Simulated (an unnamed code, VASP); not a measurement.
# TiC in two plane-wave programs, part 3 of 3

Wanted: the spread between two codes on one cell, functional and k mesh. The cell is generated by rule, not measured, and may not be a known phase. The cell is taken from a series of runs on this material, whose earlier steps may have relaxed or scaled it; both programs get it as it stands.

VASP 6.6.1 and the unnamed code.

So far: The starting structure; the unnamed code: zone-centre phonons, PBEsol; VASP: zone-centre phonons, PBEsol.

## Step 3: VASP: zone-centre phonons, PBEsol (continued)

Level of this step: PBEsol; plane waves and PAW (Ti_sv, C); invented cell (VASP).

Numbers of over 12 decimals in the logs are rounded to 6 here.

OUTCAR, selected parts (step 3):

```text
ion  position               nearest neighbor table
   1  0.333  0.667  0.750-   3 2.15   4 2.15   3 2.15   4 2.15   3 2.15   4 2.15
   2  0.667  0.333  0.250-   3 2.15   4 2.15   3 2.15   4 2.15   3 2.15   4 2.15
   3  0.000  0.000  0.000-   1 2.15   2 2.15   2 2.15   1 2.15   2 2.15   1 2.15
   4  0.000  0.000  0.500-   1 2.15   2 2.15   2 2.15   1 2.15   2 2.15   1 2.15

  LATTYP: Found a hexagonal cell.
 ALAT       =     3.1280499650
 C/A-ratio  =     1.4914322806

 Subroutine GETGRP returns: Found 24 space group operations
 (whereof 12 operations were pure point group operations)

The static configuration has the point symmetry D_3d.
 The point group associated with its full space group is D_6h.

 Found    135 irreducible k-points:

   k-points           NKPTS =    135   k-points in BZ     NKDIM =    135   number of bands    NBANDS=     22

   dimension x,y,z NGX =    28 NGY =   28 NGZ =   40
   dimension x,y,z NGXF=    56 NGYF=   56 NGZF=   80

   ENCUT  =  600.0 eV  44.10 Ry    6.64 a.u.   6.25  6.25  9.32*2*pi/ulx,y,z

   NELECT =      32.0000    total number of electrons

 k-points in reciprocal lattice and weights: Automatic mesh
   0.00000000  0.00000000  0.00000000       0.001
   0.06666667 -0.00000000  0.00000000       0.003
   0.13333333  0.00000000  0.00000000       0.003
   0.20000000 -0.00000000  0.00000000       0.003
   0.26666667  0.00000000  0.00000000       0.003
   0.33333333 -0.00000000  0.00000000       0.003
   0.40000000  0.00000000  0.00000000       0.003
   0.46666667 -0.00000000  0.00000000       0.003
   0.06666667  0.06666667  0.00000000       0.003
[...]
0.33333333  0.26666667  0.50000000       0.007
   0.33333333  0.33333333  0.50000000       0.001

 average (electrostatic) potential at core
       1 -70.3360       2 -70.3360       3 -44.5602       4 -44.5602

  Total        0.0590888      0.0590888      0.0344620      0.0000000      0.0000000      0.0000000
  in kB        2.3947520      2.3947520      1.3966765      0.0000000      0.0000000      0.0000000
  external PRESSURE =       2.0620602 kB  Pullay stress =       0.0000000 kB

  energy-cutoff  :      600.00
  volume of cell :       39.53
      direct lattice vectors                 reciprocal lattice vectors
     3.128049965  0.000000000  0.000000000     0.319687988  0.184571946  0.000000000
    -1.564024983  2.708970734  0.000000000     0.000000000  0.369143892  0.000000000
     0.000000000  0.000000000  4.665274693     0.000000000  0.000000000  0.214349651

 POSITION                                       TOTAL-FORCE (eV/Angst)
 -----------------------------------------------------------------------------------
     -0.00000      1.80598      3.49896         0.000000      0.000000      0.000000
      1.56402      0.90299      1.16632        -0.000000     -0.000000      0.000000
      0.00000      0.00000      0.00000        -0.000000      0.000000      0.000000
      0.00000      0.00000      2.33264        -0.000000      0.000000      0.000000
 -----------------------------------------------------------------------------------
    total drift:                               -0.000000      0.000000     -0.000000

 Eigenvectors and eigenvalues of the dynamical matrix
 ----------------------------------------------------

   1 f  =   22.085606 THz   138.767958 2PiTHz  736.696532 cm-1    91.338688 meV
             X         Y         Z           dx          dy          dz
     -0.000000  1.805980  3.498956     0.000039    0.317019    0.000000
      1.564025  0.902990  1.166319     0.000039    0.317019   -0.000000
      0.000000  0.000000  0.000000    -0.000078   -0.632059    0.000000
      0.000000  0.000000  2.332637    -0.000078   -0.632059   -0.000000

   2 f  =   22.085606 THz   138.767958 2PiTHz  736.696532 cm-1    91.338688 meV
             X         Y         Z           dx          dy          dz
     -0.000000  1.805980  3.498956     0.317019   -0.000039    0.000000
      1.564025  0.902990  1.166319     0.317019   -0.000039   -0.000000
      0.000000  0.000000  0.000000    -0.632059    0.000078   -0.000000
      0.000000  0.000000  2.332637    -0.632059    0.000078    0.000000

   3 f  =   17.150331 THz   107.758708 2PiTHz  572.073466 cm-1    70.928038 meV
             X         Y         Z           dx          dy          dz
     -0.000000  1.805980  3.498956    -0.000000    0.000000   -0.000000
      1.564025  0.902990  1.166319    -0.000000   -0.000000    0.000000
      0.000000  0.000000  0.000000    -0.000156   -0.707107   -0.000000
      0.000000  0.000000  2.332637     0.000156    0.707107    0.000000

   4 f  =   17.150331 THz   107.758708 2PiTHz  572.073466 cm-1    70.928038 meV
             X         Y         Z           dx          dy          dz
     -0.000000  1.805980  3.498956    -0.000000    0.000000    0.000000
      1.564025  0.902990  1.166319    -0.000000    0.000000    0.000000
      0.000000  0.000000  0.000000     0.707107   -0.000156   -0.000000
      0.000000  0.000000  2.332637    -0.707107    0.000156    0.000000

   5 f  =   15.373945 THz    96.597347 2PiTHz  512.819617 cm-1    63.581500 meV
             X         Y         Z           dx          dy          dz
     -0.000000  1.805980  3.498956    -0.000000    0.000000    0.000000
      1.564025  0.902990  1.166319    -0.000000    0.000000    0.000000
      0.000000  0.000000  0.000000    -0.000000    0.000000   -0.707107
      0.000000  0.000000  2.332637     0.000000   -0.000000    0.707107

   6 f  =   14.175622 THz    89.068062 2PiTHz  472.847862 cm-1    58.625637 meV
             X         Y         Z           dx          dy          dz
     -0.000000  1.805980  3.498956    -0.000000    0.000000    0.316651
      1.564025  0.902990  1.166319    -0.000000    0.000000    0.316651
      0.000000  0.000000  0.000000    -0.000000    0.000000   -0.632244
      0.000000  0.000000  2.332637     0.000000   -0.000000   -0.632244

   7 f  =   13.294101 THz    83.529301 2PiTHz  443.443481 cm-1    54.979960 meV
             X         Y         Z           dx          dy          dz
     -0.000000  1.805980  3.498956    -0.000000   -0.000000   -0.707107
      1.564025  0.902990  1.166319     0.000000    0.000000    0.707107
      0.000000  0.000000  0.000000    -0.000000   -0.000000   -0.000000
      0.000000  0.000000  2.332637    -0.000000   -0.000000   -0.000000

   8 f  =    9.452668 THz    59.392866 2PiTHz  315.307074 cm-1    39.093077 meV
             X         Y         Z           dx          dy          dz
     -0.000000  1.805980  3.498956    -0.000104    0.707107   -0.000000
      1.564025  0.902990  1.166319     0.000104   -0.707107    0.000000
      0.000000  0.000000  0.000000     0.000000   -0.000000    0.000000
      0.000000  0.000000  2.332637    -0.000000   -0.000000   -0.000000

   9 f  =    9.452668 THz    59.392866 2PiTHz  315.307074 cm-1    39.093077 meV
             X         Y         Z           dx          dy          dz
     -0.000000  1.805980  3.498956     0.707107    0.000104   -0.000000
      1.564025  0.902990  1.166319    -0.707107   -0.000104    0.000000
      0.000000  0.000000  0.000000     0.000000   -0.000000    0.000000
      0.000000  0.000000  2.332637     0.000000    0.000000   -0.000000

  10 f/i=    0.000211 THz     0.001324 2PiTHz    0.007029 cm-1     0.000871 meV
             X         Y         Z           dx          dy          dz
     -0.000000  1.805980  3.498956    -0.000000    0.000000    0.632244
      1.564025  0.902990  1.166319    -0.000000    0.000000    0.632244
      0.000000  0.000000  0.000000    -0.000000    0.000000    0.316651
      0.000000  0.000000  2.332637    -0.000000    0.000000    0.316651

  11 f/i=    0.012544 THz     0.078818 2PiTHz    0.418429 cm-1     0.051879 meV
             X         Y         Z           dx          dy          dz
     -0.000000  1.805980  3.498956    -0.006510    0.632026   -0.000000
      1.564025  0.902990  1.166319    -0.006510    0.632026   -0.000000
      0.000000  0.000000  0.000000    -0.003265    0.317003   -0.000000
      0.000000  0.000000  2.332637    -0.003265    0.317003   -0.000000

  12 f/i=    0.012544 THz     0.078818 2PiTHz    0.418429 cm-1     0.051879 meV
             X         Y         Z           dx          dy          dz
     -0.000000  1.805980  3.498956     0.632026    0.006510    0.000000
      1.564025  0.902990  1.166319     0.632026    0.006510    0.000000
      0.000000  0.000000  0.000000     0.317003    0.003265    0.000000
      0.000000  0.000000  2.332637     0.317003    0.003265    0.000000

 ELASTIC MODULI CONTR FROM IONIC RELAXATION (kBar)
 Direction    XX          YY          ZZ          XY          YZ          ZX
 --------------------------------------------------------------------------------
 XX         -17.9492     17.9492     -0.0000     -0.0000      0.0000      0.0000
 YY          17.9492    -17.9492      0.0000      0.0000     -0.0000      0.0000
 ZZ          -0.0000      0.0000     -0.0000     -0.0000      0.0000      0.0000
 XY          -0.0000      0.0000     -0.0000    -17.9492     -0.0000      0.0000
 YZ           0.0000     -0.0000      0.0000     -0.0000     -0.0000      0.0000
 ZX           0.0000      0.0000      0.0000      0.0000      0.0000      0.0000
 --------------------------------------------------------------------------------
```

Energies printed during the response cycles are not total energies of the cell. The PAW data sets were made with PBE, which is usual practice but a small mismatch for other functionals.

## Step 4: Differences

Known differences besides the PAW data sets themselves: the cutoff is 420 eV in the unnamed code and 600 eV in VASP; the unnamed code makes its cores anew for this functional, VASP keeps those of its PBE data sets. Total energies have different zeros and are not compared.

The two programs side by side:

| quantity | unnamed code | VASP | difference |
| --- | --- | --- | --- |
| mode 4 to 5 (cm⁻¹) | 314.8 | 315.3 | -0.15 % |
| mode 6 (cm⁻¹) | 439.8 | 443.4 | -0.83 % |
| mode 7 (cm⁻¹) | 473.1 | 472.8 | +0.06 % |
| mode 8 (cm⁻¹) | 514.0 | 512.8 | +0.24 % |
| mode 9 to 10 (cm⁻¹) | 571.5 | 572.1 | -0.11 % |
| mode 11 to 12 (cm⁻¹) | 736.8 | 736.7 | +0.02 % |

## Step 5: Results

| Item | Value |
| --- | --- |
| difference in mode 6 (zone-centre phonons, PBEsol) | -0.83 % |

The difference in mode 6 is -0.83 % (zone-centre phonons, PBEsol), within the 3 % picked in this series as the mark of a large difference. Differences of this kind measure data sets and numerical settings, not the functional's error against experiment.

[Lines on the potential files, build, host, timing and source positions are cut from VASP's logs without a mark.]

[Logs are printed without paths, hosts, clocks, repeated set-up lines and the standing remarks that a program may print on its own settings, such as how far it seeks lower states.]

[Hosts, paths, dates, database ids (printed as entryN), source tags and the programs' standing remarks are cut or masked in the printed files.]
